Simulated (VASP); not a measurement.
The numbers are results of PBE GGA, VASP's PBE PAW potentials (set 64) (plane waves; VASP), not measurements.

VASP ran on this input.

### INCAR
```
ALGO = Normal
GGA = PE   # PBE
LREAL = .FALSE.   # projection in real space or not
ISIF = 2
ENCUT = 300   # plane-wave cut-off (eV)
LWAVE = .FALSE.
EDIFF = 1E-6   # SCF stop (eV)
ISMEAR = -1
LMAXMIX = 6   # l cut-off of mixed one-centre charges
LCHARG = .FALSE.
SIGMA = 0.1   # width (eV)
LASPH = .TRUE.   # aspherical one-centre terms
SYSTEM = HfSi2
PREC = Accurate
NELM = 100   # most electronic steps
```

File POSCAR:
```
HfSi2
7.5850180
  0.2424609935  -0.9701611783   0.0000000000
  0.2424609935   0.9701611783   0.0000000000
  0.0000000000   0.0000000000   0.4851653615
Hf Si
2 4
direct
  0.8942600000   0.1057400000   0.2500000000
  0.1057400000   0.8942600000   0.7500000000
  0.2502100000   0.7497900000   0.2500000000
  0.7497900000   0.2502100000   0.7500000000
  0.4471700000   0.5528300000   0.7500000000
  0.5528300000   0.4471700000   0.2500000000
```

**KPOINTS**
```
Automatic mesh
0
Gamma
3 3 3
0.5 0.5 0.5
```

POTCAR, in this order: Hf_pv Si (PBE.64 set). Program: vasp_std.

Output of the run:

### OSZICAR
```
       N       E                     dE             d eps       ncg     rms          rms(c)
DAV:   1     0.830314641728E+02    0.83031E+02   -0.13395E+04   368   0.972E+02
DAV:   2    -0.408594979642E+02   -0.12389E+03   -0.12111E+03   446   0.230E+02
DAV:   3    -0.461812573501E+02   -0.53218E+01   -0.52340E+01   448   0.364E+01
DAV:   4    -0.462613135518E+02   -0.80056E-01   -0.76565E-01   412   0.526E+00
DAV:   5    -0.462634364989E+02   -0.21229E-02   -0.21188E-02   452   0.626E-01    0.628E+01
DAV:   6    -0.449184172022E+02    0.13450E+01   -0.48965E+00   406   0.934E+00    0.398E+01
DAV:   7    -0.448710267895E+02    0.47390E-01   -0.17766E+00   412   0.694E+00    0.401E+00
DAV:   8    -0.447929253785E+02    0.78101E-01   -0.46122E-01   420   0.363E+00    0.177E+00
DAV:   9    -0.447904126050E+02    0.25128E-02   -0.81169E-02   430   0.131E+00    0.677E-01
DAV:  10    -0.447894252688E+02    0.98734E-03   -0.82588E-03   436   0.478E-01    0.301E-01
DAV:  11    -0.447894287114E+02   -0.34425E-05   -0.94626E-04   448   0.153E-01    0.631E-02
DAV:  12    -0.447894236461E+02    0.50653E-05   -0.61985E-05   436   0.389E-02    0.324E-02
DAV:  13    -0.447894233918E+02    0.25433E-06   -0.43341E-06   432   0.111E-02
   1 F= -.44789423E+02 E0= -.44748714E+02  d E =-.814186E-01
```

### OUTCAR
```
------------------------ aborting loop because EDIFF is reached ----------------------------------------
  FORCE on cell =-STRESS in cart. coord.  units (eV):
  Direction    XX          YY          ZZ          XY          YZ          ZX
  --------------------------------------------------------------------------------------
  Total        2.0620917     -2.1522075     -2.9305077      0.0000000      0.0000000      0.0000000
  in kB       33.1698233    -34.6193822    -47.1387486      0.0000000      0.0000000      0.0000000
  external PRESSURE =     -16.1961025 kB  Pullay stress =       0.0000000 kB
  volume of cell :       99.60
      direct lattice vectors                 reciprocal lattice vectors
     1.839071000 -7.358690000  0.000000000     0.271876398 -0.067946876  0.000000000
     1.839071000  7.358690000  0.000000000     0.271876398  0.067946876  0.000000000
     0.000000000  0.000000000  3.679988000     0.000000000  0.000000000  0.271740017
  FREE ENERGIE OF THE ION-ELECTRON SYSTEM (eV)
  ---------------------------------------------------
  free  energy   TOTEN  =       -44.7894233918 eV

  energy  without entropy=      -44.7080047939  energy(sigma->0) =      -44.74871409
```
(Selected blocks of OUTCAR.)

At this cut-off the stress carries a Pulay error, which pulls relaxed volumes low.

The structure comes from a computed database's HfSi2 entry; how it stands against other phases isn't given here. The cell was not relaxed at this level. The k-mesh is coarse (spacing up to 0.59 per Å, 2π included), so the numbers may not be converged in it. The run is one of a series of settings (KPOINTS 3×3×3 Γ-centred mesh shifted by (0.5, 0.5, 0.5) against the base run), some of them coarse on purpose.
